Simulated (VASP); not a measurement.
Method: r2SCAN meta-GGA, VASP's PBE PAW potentials (set 64) (plane waves; VASP).

VASP ran on this input.

**POSCAR**
```
C(100) slab
1
    2.5193597924    -0.0000000000    -0.0000000000
   -0.0000000000     2.5193597924     0.0000000000
    0.0000000000     0.0000000000    25.6715496180
C
12
Direct
  0.2500000000   0.5000000000   0.3091660000
  0.2500000000   0.0000000000   0.3438630000
  0.7500000000   0.0000000000   0.3785600000
  0.7500000000   0.5000000000   0.4132570000
  0.2500000000   0.5000000000   0.4479540000
  0.2500000000   0.0000000000   0.4826510000
  0.7500000000   0.0000000000   0.5173490000
  0.7500000000   0.5000000000   0.5520460000
  0.2500000000   0.5000000000   0.5867430000
  0.2500000000   0.0000000000   0.6214400000
  0.7500000000   0.0000000000   0.6561370000
  0.7500000000   0.5000000000   0.6908340000
```

KPOINTS:
```
Automatic mesh
0
Gamma
11 11 1
0 0 0
```

**INCAR**
```
SYSTEM = C(100) slab
PREC = Normal; ENCUT = 450; LREAL = F
LASPH = T
EDIFF = 1E-5; NELM = 100; NELMIN = 4
ALGO = Normal; LMIXTAU = T
ISMEAR = 1; SIGMA = 0.1
METAGGA = R2SCAN
IBRION = 2; NSW = 50; ISIF = 2
EDIFFG = -0.03
LWAVE = T; LCHARG = F
DIPOL = 0.5 0.5 0.5
LDIPOL = T; IDIPOL = 3
```

POTCAR, in this order: C (PBE.64 set). Program: vasp_std.

Question: Predict the energy per atom (σ→0), band gap (on the k-mesh).

Answer: 
| Property | Value |
|---|---|
| energy per atom (σ→0) | -9.238 eV/atom |
| band gap (on the k-mesh) | none (metal, semimetal or under 0.01 eV) |

OSZICAR:
```
...
DAV:   3    -0.110852480285E+03   -0.36993E-03   -0.13273E-04  2624   0.945E-02    0.232E-02
DAV:   4    -0.110852667742E+03   -0.18746E-03   -0.12062E-04  2414   0.840E-02    0.829E-03
DAV:   5    -0.110852624977E+03    0.42765E-04   -0.53035E-05  2336   0.682E-02    0.376E-03
DAV:   6    -0.110852641128E+03   -0.16151E-04   -0.76273E-06  1880   0.215E-02    0.290E-03
DAV:   7    -0.110852673601E+03   -0.32473E-04   -0.10848E-05  2017   0.250E-02    0.101E-03
DAV:   8    -0.110852709761E+03   -0.36160E-04   -0.11485E-05  1750   0.313E-02    0.934E-04
DAV:   9    -0.110852710823E+03   -0.10622E-05   -0.63134E-07  1501   0.783E-03
  14 F= -.11085271E+03 E0= -.11085280E+03  d E =-.280495E-03
```

The cell is a thin slab with vacuum, built from C (diamond): (100) face, bare and 1×1, run without spin polarisation. This cell is too small for the 2×1 dimer reconstruction of the real clean surface, so the dangling bonds stay and the missing gap belongs to the unreconstructed slab.
